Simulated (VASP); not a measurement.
OSZICAR of a VASP run on SnSi62:

File OSZICAR:
```
...
RMM:   7    -0.330920362626E+03   -0.10124E-04   -0.14173E-04   295   0.250E-02    0.104E-02
RMM:   8    -0.330920364995E+03   -0.23685E-05   -0.29375E-05   211   0.116E-02
  14 F= -.33092036E+03 E0= -.33089218E+03  d E =-.126535E+00
       N       E                     dE             d eps       ncg     rms          rms(c)
DAV:   1    -0.330919961925E+03    0.40070E-03   -0.56579E-01   352   0.121E+00    0.267E-01
RMM:   2    -0.330922276506E+03   -0.23146E-02   -0.27711E-02   316   0.309E-01    0.117E-01
RMM:   3    -0.330922697714E+03   -0.42121E-03   -0.50688E-03   328   0.142E-01    0.523E-02
RMM:   4    -0.330922774377E+03   -0.76663E-04   -0.85476E-04   339   0.623E-02    0.296E-02
RMM:   5    -0.330922784966E+03   -0.10589E-04   -0.15302E-04   311   0.266E-02    0.143E-02
RMM:   6    -0.330922787275E+03   -0.23096E-05   -0.30516E-05   217   0.129E-02
  15 F= -.33092279E+03 E0= -.33089459E+03  d E =-.128957E+00
       N       E                     dE             d eps       ncg     rms          rms(c)
DAV:   1    -0.330960718149E+03   -0.37933E-01   -0.84338E-01   336   0.157E+00    0.374E-01
RMM:   2    -0.330964145479E+03   -0.34273E-02   -0.42417E-02   316   0.414E-01    0.152E-01
RMM:   3    -0.330964713255E+03   -0.56778E-03   -0.75058E-03   323   0.188E-01    0.723E-02
RMM:   4    -0.330964828433E+03   -0.11518E-03   -0.14145E-03   339   0.822E-02    0.497E-02
RMM:   5    -0.330964829710E+03   -0.12766E-05   -0.23628E-04   331   0.363E-02    0.205E-02
RMM:   6    -0.330964834895E+03   -0.51853E-05   -0.57985E-05   264   0.173E-02
  16 F= -.33096483E+03 E0= -.33093666E+03  d E =-.420476E-01
       N       E                     dE             d eps       ncg     rms          rms(c)
DAV:   1    -0.330977116756E+03   -0.12287E-01   -0.55782E+00   324   0.403E+00    0.990E-01
RMM:   2    -0.331000141788E+03   -0.23025E-01   -0.28004E-01   316   0.107E+00    0.394E-01
RMM:   3    -0.331003984196E+03   -0.38424E-02   -0.50423E-02   324   0.483E-01    0.190E-01
RMM:   4    -0.331004628726E+03   -0.64453E-03   -0.84241E-03   337   0.208E-01    0.120E-01
RMM:   5    -0.331004686894E+03   -0.58168E-04   -0.15420E-03   337   0.922E-02    0.474E-02
RMM:   6    -0.331004719772E+03   -0.32878E-04   -0.36632E-04   337   0.432E-02    0.192E-02
RMM:   7    -0.331004724450E+03   -0.46779E-05   -0.76500E-05   272   0.191E-02
  17 F= -.33100472E+03 E0= -.33097665E+03  d E =-.819372E-01
       N       E                     dE             d eps       ncg     rms          rms(c)
DAV:   1    -0.331032329312E+03   -0.27610E-01   -0.11325E+00   360   0.194E+00    0.461E-01
RMM:   2    -0.331036793110E+03   -0.44638E-02   -0.54657E-02   316   0.504E-01    0.187E-01
RMM:   3    -0.331037470014E+03   -0.67690E-03   -0.98518E-03   323   0.232E-01    0.863E-02
RMM:   4    -0.331037603961E+03   -0.13395E-03   -0.17885E-03   337   0.103E-01    0.469E-02
RMM:   5    -0.331037629230E+03   -0.25269E-04   -0.35740E-04   341   0.448E-02    0.225E-02
RMM:   6    -0.331037634507E+03   -0.52772E-05   -0.66249E-05   277   0.196E-02
  18 F= -.33103763E+03 E0= -.33100955E+03  d E =-.329101E-01
       N       E                     dE             d eps       ncg     rms          rms(c)
DAV:   1    -0.331041378888E+03   -0.37497E-02   -0.32877E-01   336   0.105E+00    0.250E-01
RMM:   2    -0.331042693215E+03   -0.13143E-02   -0.15972E-02   316   0.273E-01    0.101E-01
RMM:   3    -0.331042891256E+03   -0.19804E-03   -0.28679E-03   323   0.126E-01    0.471E-02
RMM:   4    -0.331042931094E+03   -0.39838E-04   -0.52618E-04   338   0.558E-02    0.253E-02
RMM:   5    -0.331042938340E+03   -0.72453E-05   -0.10109E-04   309   0.240E-02    0.117E-02
RMM:   6    -0.331042939956E+03   -0.16168E-05   -0.19762E-05   195   0.110E-02
  19 F= -.33104294E+03 E0= -.33101485E+03  d E =-.382155E-01
       N       E                     dE             d eps       ncg     rms          rms(c)
DAV:   1    -0.331059285642E+03   -0.16347E-01   -0.30489E-01   336   0.106E+00    0.255E-01
RMM:   2    -0.331060545537E+03   -0.12599E-02   -0.14967E-02   316   0.275E-01    0.100E-01
RMM:   3    -0.331060719713E+03   -0.17418E-03   -0.26857E-03   320   0.128E-01    0.487E-02
RMM:   4    -0.331060767379E+03   -0.47665E-04   -0.61446E-04   345   0.591E-02    0.360E-02
RMM:   5    -0.331060766819E+03    0.55972E-06   -0.10333E-04   307   0.251E-02    0.131E-02
RMM:   6    -0.331060769632E+03   -0.28126E-05   -0.28519E-05   216   0.129E-02
  20 F= -.33106077E+03 E0= -.33103264E+03  d E =-.178297E-01
       N       E                     dE             d eps       ncg     rms          rms(c)
DAV:   1    -0.331066436449E+03   -0.56696E-02   -0.36199E-01   324   0.115E+00    0.278E-01
RMM:   2    -0.331067947789E+03   -0.15113E-02   -0.17871E-02   316   0.300E-01    0.109E-01
RMM:   3    -0.331068159338E+03   -0.21155E-03   -0.32077E-03   320   0.140E-01    0.536E-02
RMM:   4    -0.331068216906E+03   -0.57568E-04   -0.73911E-04   347   0.646E-02    0.402E-02
RMM:   5    -0.331068215590E+03    0.13161E-05   -0.12045E-04   310   0.271E-02    0.143E-02
RMM:   6    -0.331068219148E+03   -0.35579E-05   -0.35071E-05   229   0.140E-02
  21 F= -.33106822E+03 E0= -.33104006E+03  d E =-.252792E-01
       N       E                     dE             d eps       ncg     rms          rms(c)
DAV:   1    -0.331075260855E+03   -0.70453E-02   -0.29394E-01   324   0.101E+00    0.218E-01
RMM:   2    -0.331076437025E+03   -0.11762E-02   -0.13615E-02   316   0.261E-01    0.908E-02
RMM:   3    -0.331076602001E+03   -0.16498E-03   -0.24369E-03   321   0.121E-01    0.441E-02
RMM:   4    -0.331076640766E+03   -0.38765E-04   -0.48649E-04   335   0.548E-02    0.300E-02
RMM:   5    -0.331076643422E+03   -0.26563E-05   -0.93882E-05   314   0.242E-02
  22 F= -.33107664E+03 E0= -.33104847E+03  d E =-.842427E-02
       N       E                     dE             d eps       ncg     rms          rms(c)
DAV:   1    -0.331077289842E+03   -0.64908E-03   -0.44563E-02   368   0.392E-01    0.859E-02
RMM:   2    -0.331077471371E+03   -0.18153E-03   -0.20884E-03   316   0.103E-01    0.356E-02
RMM:   3    -0.331077499951E+03   -0.28580E-04   -0.38929E-04   321   0.482E-02    0.176E-02
RMM:   4    -0.331077506578E+03   -0.66278E-05   -0.77584E-05   303   0.219E-02
  23 F= -.33107751E+03 E0= -.33104933E+03  d E =-.928743E-02
       N       E                     dE             d eps       ncg     rms          rms(c)
DAV:   1    -0.331079682904E+03   -0.21830E-02   -0.12164E-01   324   0.659E-01    0.159E-01
RMM:   2    -0.331080195471E+03   -0.51257E-03   -0.59690E-03   316   0.175E-01    0.637E-02
RMM:   3    -0.331080270363E+03   -0.74892E-04   -0.10823E-03   323   0.811E-02    0.325E-02
RMM:   4    -0.331080285973E+03   -0.15610E-04   -0.20986E-04   342   0.361E-02    0.219E-02
RMM:   5    -0.331080286431E+03   -0.45786E-06   -0.36657E-05   237   0.151E-02
  24 F= -.33108029E+03 E0= -.33105210E+03  d E =-.277985E-02
       N       E                     dE             d eps       ncg     rms          rms(c)
DAV:   1    -0.331080337395E+03   -0.51422E-04   -0.39675E-03   376   0.119E-01    0.292E-02
RMM:   2    -0.331080355353E+03   -0.17958E-04   -0.20376E-04   316   0.326E-02    0.117E-02
RMM:   3    -0.331080358764E+03   -0.34106E-05   -0.40467E-05   238   0.155E-02    0.630E-03
RMM:   4    -0.331080359363E+03   -0.59945E-06   -0.66467E-06   176   0.663E-03
  25 F= -.33108036E+03 E0= -.33105218E+03  d E =-.285278E-02
       N       E                     dE             d eps       ncg     rms          rms(c)
DAV:   1    -0.331081219941E+03   -0.86118E-03   -0.40890E-02   336   0.391E-01    0.969E-02
RMM:   2    -0.331081383627E+03   -0.16369E-03   -0.19289E-03   316   0.101E-01    0.395E-02
RMM:   3    -0.331081408791E+03   -0.25163E-04   -0.34369E-04   325   0.462E-02    0.221E-02
RMM:   4    -0.331081411459E+03   -0.26689E-05   -0.67236E-05   304   0.208E-02
  26 F= -.33108141E+03 E0= -.33105322E+03  d E =-.105210E-02
       N       E                     dE             d eps       ncg     rms          rms(c)
DAV:   1    -0.331081471339E+03   -0.62549E-04   -0.40640E-03   360   0.123E-01    0.308E-02
RMM:   2    -0.331081487202E+03   -0.15863E-04   -0.18322E-04   316   0.316E-02    0.135E-02
RMM:   3    -0.331081490320E+03   -0.31179E-05   -0.36720E-05   226   0.148E-02    0.809E-03
RMM:   4    -0.331081490680E+03   -0.35932E-06   -0.65758E-06   181   0.637E-03
  27 F= -.33108149E+03 E0= -.33105329E+03  d E =-.113132E-02
       N       E                     dE             d eps       ncg     rms          rms(c)
DAV:   1    -0.331081966631E+03   -0.47631E-03   -0.23979E-02   324   0.292E-01    0.677E-02
RMM:   2    -0.331082049113E+03   -0.82482E-04   -0.10544E-03   316   0.736E-02    0.287E-02
RMM:   3    -0.331082061717E+03   -0.12604E-04   -0.20019E-04   325   0.342E-02    0.159E-02
RMM:   4    -0.331082063402E+03   -0.16848E-05   -0.39383E-05   228   0.153E-02
  28 F= -.33108206E+03 E0= -.33105386E+03  d E =-.572722E-03
       N       E                     dE             d eps       ncg     rms          rms(c)
DAV:   1    -0.331082092470E+03   -0.30753E-04   -0.25048E-03   360   0.943E-02    0.223E-02
RMM:   2    -0.331082101131E+03   -0.86606E-05   -0.11048E-04   316   0.242E-02    0.100E-02
RMM:   3    -0.331082102628E+03   -0.14973E-05   -0.21882E-05   198   0.113E-02    0.604E-03
RMM:   4    -0.331082102866E+03   -0.23806E-06   -0.41183E-06   178   0.472E-03
  29 F= -.33108210E+03 E0= -.33105390E+03  d E =-.612186E-03
```

**Question.** Which electronic solver shows in the log?

**Answer.** Each ionic step shown in full opens with one blocked Davidson step (DAV) and then goes on with RMM-DIIS (RMM). The INCAR had ALGO = Fast.

**Question.** Can the final energy be trusted as converged?

**Answer.** The calculation finished and met its thresholds. It stopped with EDIFF = 1E-5, NELM = 100, NSW = 70 and EDIFFG = -0.03 after 29 ionic steps (PBE GGA, plane waves, VASP's PBE PAW potentials (set 64)). The supercell is sampled at Γ alone, which is coarse: total energies, pressure and levels can be off, energies of defects by several tenths of an eV.

The cell is a supercell with a defect, built from Si (diamond): Sn_Si-vac_Si. The run is not spin-polarised, so no state with unpaired spins was tried. Two electrons share a nearly degenerate pair of levels at the Fermi level, so a spin-polarised state may well lie lower.
